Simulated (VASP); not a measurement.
Level of theory: PBE GGA, VASP's PBE PAW potentials (set 64) (plane waves; VASP 6.6.1).

VASP ran on this input.

### POSCAR
```
Ni16HO
1
    4.9722995746     0.0000000000     0.0000000000
    0.0000000000     4.9722995746    -0.0000000000
   -0.0000000000    -0.0000000000    19.2577982219
Ni O H
16 1 1
Direct
  0.2502695735   0.2502695735   0.3643201277
  0.7497304265   0.2502695735   0.3643201277
  0.2502695735   0.7497304265   0.3643201277
  0.7497304265   0.7497304265   0.3643201277
  1.0000000000   1.0000000000   0.4533999723
  0.5000000000   1.0000000000   0.4530179616
  1.0000000000   0.5000000000   0.4530179616
  0.5000000000   0.5000000000   0.4531145827
  0.2490693775   0.2490693775   0.5468752746
  0.7509306225   0.2490693775   0.5468752746
  0.2490693775   0.7509306225   0.5468752746
  0.7509306225   0.7509306225   0.5468752746
  1.0000000000   1.0000000000   0.6412499111
  0.5000000000   1.0000000000   0.6356416771
  1.0000000000   0.5000000000   0.6356416771
  0.5000000000   0.5000000000   0.6347165409
  1.0000000000   1.0000000000   0.7335863228
  1.0000000000   1.0000000000   0.7836157834
```

**INCAR**
```
SYSTEM = Ni16HO
PREC = Normal
ENCUT = 400
EDIFF = 1E-5
NELM = 100
ALGO = Normal
LREAL = .FALSE.
LASPH = .TRUE.
ISMEAR = 1
SIGMA = 0.1
GGA = PE
LMAXMIX = 4
ISPIN = 2
MAGMOM = 0.8 0.8 0.8 0.8 0.8 0.8 0.8 0.8 0.8 0.8 0.8 0.8 0.8 0.8 0.8 0.8 0.0 0.0
LORBIT = 10
LWAVE = .TRUE.
LCHARG = .FALSE.
NELMIN = 4
LDIPOL = .TRUE.
IDIPOL = 3
DIPOL = 0.5 0.5 0.5
IBRION = 2
ISIF = 2
NSW = 120
EDIFFG = -0.03
```

### KPOINTS
```
K-points
0
gamma
 5 5 1
0 0 0
```

POTCAR, in this order: Ni O H (PBE.64 set). Program: vasp_std.

The resulting files:

OSZICAR:
```
...
DAV:  18    -0.908162542276E+02   -0.36285E-04   -0.94877E-07  1538   0.541E-03    0.645E-03
DAV:  19    -0.908162978607E+02   -0.43633E-04   -0.85129E-07  1528   0.378E-03    0.326E-03
DAV:  20    -0.908163351816E+02   -0.37321E-04   -0.80999E-07  1532   0.248E-03    0.268E-03
DAV:  21    -0.908163601831E+02   -0.25001E-04   -0.44106E-07  1554   0.203E-03    0.252E-03
DAV:  22    -0.908163752715E+02   -0.15088E-04   -0.30346E-07  1520   0.183E-03    0.125E-03
DAV:  23    -0.908163856754E+02   -0.10404E-04   -0.29889E-07  1536   0.155E-03    0.753E-04
DAV:  24    -0.908163893505E+02   -0.36751E-05   -0.12475E-07  1544   0.115E-03
   7 F= -.90816389E+02 E0= -.90816692E+02  d E =-.555912E-02  mag=    11.9533
       N       E                     dE             d eps       ncg     rms          rms(c)
DAV:   1    -0.908163913713E+02   -0.56959E-05   -0.13298E-02  2594   0.354E-01    0.490E-02
DAV:   2    -0.908169408617E+02   -0.54949E-03   -0.13209E-03  3248   0.456E-01    0.509E-01
DAV:   3    -0.908164270806E+02    0.51378E-03   -0.14341E-03  2748   0.479E-01    0.217E-01
DAV:   4    -0.908163930760E+02    0.34005E-04   -0.33837E-04  2668   0.261E-01    0.732E-02
DAV:   5    -0.908164086102E+02   -0.15534E-04   -0.64388E-05  2066   0.112E-01    0.663E-02
DAV:   6    -0.908163984868E+02    0.10123E-04   -0.26912E-05  1560   0.788E-02    0.129E-02
DAV:   7    -0.908164017668E+02   -0.32800E-05   -0.94993E-06  1476   0.431E-02
   8 F= -.90816402E+02 E0= -.90816710E+02  d E =-.557154E-02  mag=    11.9533
       N       E                     dE             d eps       ncg     rms          rms(c)
DAV:   1    -0.908170150001E+02   -0.61651E-03   -0.28882E-02  2568   0.526E-01    0.685E-02
DAV:   2    -0.908175750583E+02   -0.56006E-03   -0.10809E-03  3410   0.551E-01    0.449E-01
DAV:   3    -0.908170959544E+02    0.47910E-03   -0.10897E-03  2906   0.542E-01    0.206E-01
DAV:   4    -0.908170443693E+02    0.51585E-04   -0.36810E-04  2956   0.245E-01    0.896E-02
DAV:   5    -0.908170539505E+02   -0.95812E-05   -0.98681E-05  2450   0.129E-01
   9 F= -.90817054E+02 E0= -.90817358E+02  d E =-.652184E-03  mag=    11.9529
       N       E                     dE             d eps       ncg     rms          rms(c)
DAV:   1    -0.908183133244E+02   -0.12690E-02   -0.26086E-01  2548   0.158E+00    0.196E-01
DAV:   2    -0.908223781037E+02   -0.40648E-02   -0.82477E-03  3430   0.151E+00    0.115E+00
DAV:   3    -0.908185946852E+02    0.37834E-02   -0.59431E-03  2938   0.144E+00    0.321E-01
DAV:   4    -0.908197914371E+02   -0.11968E-02   -0.46578E-03  3236   0.857E-01    0.755E-01
DAV:   5    -0.908185591075E+02    0.12323E-02   -0.24251E-03  3370   0.586E-01    0.126E-01
DAV:   6    -0.908186737233E+02   -0.11462E-03   -0.50802E-04  2920   0.289E-01    0.199E-01
DAV:   7    -0.908186971047E+02   -0.23381E-04   -0.40301E-04  2850   0.309E-01    0.174E-01
DAV:   8    -0.908186290456E+02    0.68059E-04   -0.20691E-04  2706   0.287E-01    0.740E-02
DAV:   9    -0.908186524040E+02   -0.23358E-04   -0.10441E-04  2882   0.179E-01    0.980E-02
DAV:  10    -0.908186340989E+02    0.18305E-04   -0.47729E-05  2138   0.130E-01    0.281E-02
DAV:  11    -0.908186389451E+02   -0.48462E-05   -0.12656E-05  1572   0.617E-02
  10 F= -.90818639E+02 E0= -.90818873E+02  d E =-.223718E-02  mag=    11.9477
       N       E                     dE             d eps       ncg     rms          rms(c)
DAV:   1    -0.908186912594E+02   -0.57161E-04   -0.10426E+00  2548   0.314E+00    0.382E-01
DAV:   2    -0.908367819212E+02   -0.18091E-01   -0.34348E-02  3344   0.315E+00    0.240E+00
DAV:   3    -0.908216657132E+02    0.15116E-01   -0.29245E-02  2954   0.304E+00    0.109E+00
DAV:   4    -0.908215314503E+02    0.13426E-03   -0.15890E-02  3214   0.167E+00    0.956E-01
DAV:   5    -0.908200536244E+02    0.14778E-02   -0.47163E-03  3332   0.850E-01    0.320E-01
DAV:   6    -0.908199783261E+02    0.75298E-04   -0.10485E-03  2866   0.484E-01    0.209E-01
DAV:   7    -0.908204106017E+02   -0.43228E-03   -0.17520E-03  2802   0.559E-01    0.459E-01
DAV:   8    -0.908199494723E+02    0.46113E-03   -0.13253E-03  2802   0.493E-01    0.168E-01
DAV:   9    -0.908199790404E+02   -0.29568E-04   -0.37718E-04  2844   0.348E-01    0.135E-01
DAV:  10    -0.908199624652E+02    0.16575E-04   -0.14153E-04  2736   0.192E-01    0.512E-02
DAV:  11    -0.908199739471E+02   -0.11482E-04   -0.42173E-05  2296   0.105E-01    0.427E-02
DAV:  12    -0.908199777759E+02   -0.38288E-05   -0.17540E-05  1542   0.677E-02
  11 F= -.90819978E+02 E0= -.90820072E+02  d E =-.357601E-02  mag=    11.9353
       N       E                     dE             d eps       ncg     rms          rms(c)
DAV:   1    -0.908201142036E+02   -0.14026E-03   -0.56788E-02  2620   0.726E-01    0.130E-01
DAV:   2    -0.908242495511E+02   -0.41353E-02   -0.99979E-03  3238   0.112E+00    0.135E+00
DAV:   3    -0.908204845563E+02    0.37650E-02   -0.11180E-02  2870   0.129E+00    0.584E-01
DAV:   4    -0.908202041962E+02    0.28036E-03   -0.28427E-03  3460   0.740E-01    0.248E-01
DAV:   5    -0.908201618904E+02    0.42306E-04   -0.52931E-04  3438   0.325E-01    0.152E-01
DAV:   6    -0.908201182575E+02    0.43633E-04   -0.17840E-04  3366   0.191E-01    0.592E-02
DAV:   7    -0.908201554582E+02   -0.37201E-04   -0.84439E-05  2512   0.150E-01    0.111E-01
DAV:   8    -0.908201372725E+02    0.18186E-04   -0.64895E-05  2540   0.146E-01    0.810E-02
DAV:   9    -0.908201533766E+02   -0.16104E-04   -0.55785E-05  2306   0.139E-01    0.930E-02
DAV:  10    -0.908201334708E+02    0.19906E-04   -0.41914E-05  1896   0.117E-01    0.327E-02
DAV:  11    -0.908201381073E+02   -0.46365E-05   -0.85095E-06  1510   0.521E-02
  12 F= -.90820138E+02 E0= -.90820229E+02  d E =-.160331E-03  mag=    11.9293
       N       E                     dE             d eps       ncg     rms          rms(c)
DAV:   1    -0.908201738673E+02   -0.40397E-04   -0.51959E-03  2608   0.221E-01    0.444E-02
DAV:   2    -0.908211393652E+02   -0.96550E-03   -0.20188E-03  3190   0.517E-01    0.672E-01
DAV:   3    -0.908201000895E+02    0.10393E-02   -0.17909E-03  2876   0.566E-01    0.159E-01
DAV:   4    -0.908201547183E+02   -0.54629E-04   -0.21270E-04  2828   0.205E-01    0.625E-02
DAV:   5    -0.908201733090E+02   -0.18591E-04   -0.41482E-05  1750   0.989E-02    0.420E-02
DAV:   6    -0.908201710950E+02    0.22140E-05   -0.19034E-05  1638   0.644E-02
  13 F= -.90820171E+02 E0= -.90820258E+02  d E =-.193319E-03  mag=    11.9283
       N       E                     dE             d eps       ncg     rms          rms(c)
DAV:   1    -0.908202925582E+02   -0.11925E-03   -0.20765E-02  2550   0.441E-01    0.489E-02
DAV:   2    -0.908204743237E+02   -0.18177E-03   -0.47924E-04  3424   0.327E-01    0.247E-01
DAV:   3    -0.908203912754E+02    0.83048E-04   -0.60008E-04  2726   0.352E-01    0.205E-01
DAV:   4    -0.908203289814E+02    0.62294E-04   -0.39013E-04  2708   0.271E-01    0.106E-01
DAV:   5    -0.908203322409E+02   -0.32595E-05   -0.92446E-05  2436   0.149E-01
  14 F= -.90820332E+02 E0= -.90820428E+02  d E =-.161146E-03  mag=    11.9276
       N       E                     dE             d eps       ncg     rms          rms(c)
DAV:   1    -0.908203658541E+02   -0.36873E-04   -0.13865E-01  2544   0.114E+00    0.129E-01
DAV:   2    -0.908217540569E+02   -0.13882E-02   -0.35316E-03  3568   0.879E-01    0.701E-01
DAV:   3    -0.908204090287E+02    0.13450E-02   -0.25860E-03  2784   0.853E-01    0.200E-01
DAV:   4    -0.908212235189E+02   -0.81449E-03   -0.22644E-03  3350   0.608E-01    0.570E-01
DAV:   5    -0.908205072787E+02    0.71624E-03   -0.14505E-03  2998   0.523E-01    0.176E-01
DAV:   6    -0.908205028165E+02    0.44622E-05   -0.21148E-04  2936   0.226E-01    0.694E-02
DAV:   7    -0.908205370067E+02   -0.34190E-04   -0.12480E-04  2718   0.177E-01    0.121E-01
DAV:   8    -0.908204963306E+02    0.40676E-04   -0.90882E-05  2462   0.159E-01    0.839E-02
DAV:   9    -0.908204982799E+02   -0.19493E-05   -0.74050E-05  2302   0.155E-01
  15 F= -.90820498E+02 E0= -.90820573E+02  d E =-.327185E-03  mag=    11.9256
```

### OUTCAR
```
------------------------ aborting loop because EDIFF is reached ----------------------------------------
  FORCE on cell =-STRESS in cart. coord.  units (eV):
  Direction    XX          YY          ZZ          XY          YZ          ZX
  --------------------------------------------------------------------------------------
  Total       -5.9016267     -5.9016267     -1.2007728      0.0000000      0.0000000      0.0000000
  in kB      -19.8591710    -19.8591710     -4.0406404      0.0000000      0.0000000      0.0000000
  external PRESSURE =     -14.5863275 kB  Pullay stress =       0.0000000 kB
  volume of cell :      476.13
      direct lattice vectors                 reciprocal lattice vectors
     4.972299575  0.000000000  0.000000000     0.201114190  0.000000000  0.000000000
     0.000000000  4.972299575  0.000000000     0.000000000  0.201114190  0.000000000
     0.000000000  0.000000000 19.257798222     0.000000000  0.000000000  0.051927016
 POSITION                                       TOTAL-FORCE (eV/Angst)
 -----------------------------------------------------------------------------------
      1.24583      1.24583      7.03880         0.002861      0.002861      0.005824
      3.72647      1.24583      7.03880        -0.002861      0.002861      0.005824
      1.24583      3.72647      7.03880         0.002861     -0.002861      0.005824
      3.72647      3.72647      7.03880        -0.002861     -0.002861      0.005824
      0.00000      0.00000      8.73740         0.000000      0.000000      0.000681
      2.48615      0.00000      8.73645         0.000000      0.000000      0.003900
      0.00000      2.48615      8.73645        -0.000000     -0.000000      0.003900
      2.48615      2.48615      8.74707         0.000000     -0.000000      0.002957
      1.23156      1.23156     10.52239        -0.000603     -0.000603     -0.004865
      3.74074      1.23156     10.52239         0.000603     -0.000603     -0.004865
      1.23156      3.74074     10.52239        -0.000603      0.000603     -0.004865
      3.74074      3.74074     10.52239         0.000603      0.000603     -0.004865
      0.00000      0.00000     12.34595         0.000000      0.000000      0.003635
      2.48615      0.00000     12.21350         0.000000      0.000000     -0.002415
      0.00000      2.48615     12.21350        -0.000000      0.000000     -0.002415
      2.48615      2.48615     12.17781         0.000000     -0.000000      0.007124
      0.00000      0.00000     14.12482        -0.000000      0.000000      0.006405
      0.00000      0.00000     15.09087        -0.000000      0.000000     -0.027605
 -----------------------------------------------------------------------------------
    total drift:                                0.000000      0.000000      0.048398
  FREE ENERGIE OF THE ION-ELECTRON SYSTEM (eV)
  ---------------------------------------------------
  free  energy   TOTEN  =       -90.8204982799 eV

  energy  without entropy=      -90.8207235747  energy(sigma->0) =      -90.82057338

 total charge

# of ion       s       p       d       tot
------------------------------------------
    1        0.481   0.354   8.319   9.153
    2        0.481   0.354   8.319   9.153
    3        0.481   0.354   8.319   9.153
    4        0.481   0.354   8.319   9.153
    5        0.503   0.511   8.311   9.325
    6        0.501   0.508   8.309   9.318
    7        0.501   0.508   8.309   9.318
    8        0.498   0.507   8.306   9.311
    9        0.500   0.509   8.302   9.311
   10        0.500   0.509   8.302   9.311
   11        0.500   0.509   8.302   9.311
   12        0.500   0.509   8.302   9.311
   13        0.471   0.506   8.283   9.260
   14        0.461   0.343   8.341   9.145
   15        0.461   0.343   8.341   9.145
   16        0.492   0.353   8.331   9.176
   17        1.570   3.534   0.000   5.105
   18        0.613   0.122   0.000   0.734
--------------------------------------------------
tot          9.995  10.684 133.015 153.694

 magnetization (x)

# of ion       s       p       d       tot
------------------------------------------
    1       -0.001  -0.018   0.783   0.764
    2       -0.001  -0.018   0.783   0.764
    3       -0.001  -0.018   0.783   0.764
    4       -0.001  -0.018   0.783   0.764
    5       -0.006  -0.025   0.728   0.696
    6       -0.006  -0.025   0.749   0.718
    7       -0.006  -0.025   0.749   0.718
    8       -0.006  -0.025   0.758   0.727
    9       -0.006  -0.025   0.758   0.728
   10       -0.006  -0.025   0.758   0.728
   11       -0.006  -0.025   0.758   0.728
   12       -0.006  -0.025   0.758   0.728
   13       -0.006  -0.009   0.868   0.852
   14       -0.001  -0.016   0.789   0.772
   15       -0.001  -0.016   0.789   0.772
   16        0.000  -0.020   0.772   0.752
   17        0.008   0.120   0.000   0.128
   18        0.006   0.002   0.000   0.007
--------------------------------------------------
tot         -0.046  -0.210  12.366  12.110

 reached required accuracy - stopping structural energy minimisation
```
(Selected blocks of OUTCAR.)

### CONTCAR
```
Ni16HO
   1.00000000000000
     4.9722995746000000    0.0000000000000000    0.0000000000000000
     0.0000000000000000    4.9722995746000000    0.0000000000000000
     0.0000000000000000    0.0000000000000000   19.2577982218999999
  Ni              O               H
    16     1     1
Direct
     0.2505538910703830    0.2505538910703830    0.3655038065913498
     0.7494461089296170    0.2505538910703830    0.3655038065913498
     0.2505538910703830    0.7494461089296170    0.3655038065913498
     0.7494461089296170    0.7494461089296170    0.3655038065913498
     0.0000000000000000    0.0000000000000000    0.4537072360848364
     0.5000000000000000    0.0000000000000000    0.4536577520811428
     0.0000000000000000    0.5000000000000000    0.4536577520811428
     0.5000000000000000    0.5000000000000000    0.4542092848131890
     0.2476842510949892    0.2476842510949892    0.5463964489929137
     0.7523157489050109    0.2476842510949892    0.5463964489929137
     0.2476842510949892    0.7523157489050109    0.5463964489929137
     0.7523157489050109    0.7523157489050109    0.5463964489929137
     0.0000000000000000    0.0000000000000000    0.6410883718293086
     0.5000000000000000    0.0000000000000000    0.6342106224289760
     0.0000000000000000    0.5000000000000000    0.6342106224289760
     0.5000000000000000    0.5000000000000000    0.6323574630052110
     0.0000000000000000    0.0000000000000000    0.7334598807103437
     0.0000000000000000    0.0000000000000000    0.7836239919997928
```

The cell was held fixed (ISIF = 2), and only the atoms relaxed. The printed stress isn't reliable: across the vacuum it should be close to zero for relaxed atoms, but it comes out at -4 kB, a numerical artefact. The pressure, which averages over all three directions, has no physical meaning for a slab with vacuum. The moments were started parallel, and other spin orders were not tried in this run.

The cell is a thin slab with vacuum, built from Ni (fcc): (100) face, OH adsorbed upright on top of a Ni atom. The fourfold symmetry of the start keeps the OH from tilting or moving sideways, so the small final forces don't show that this is a minimum or the preferred site.
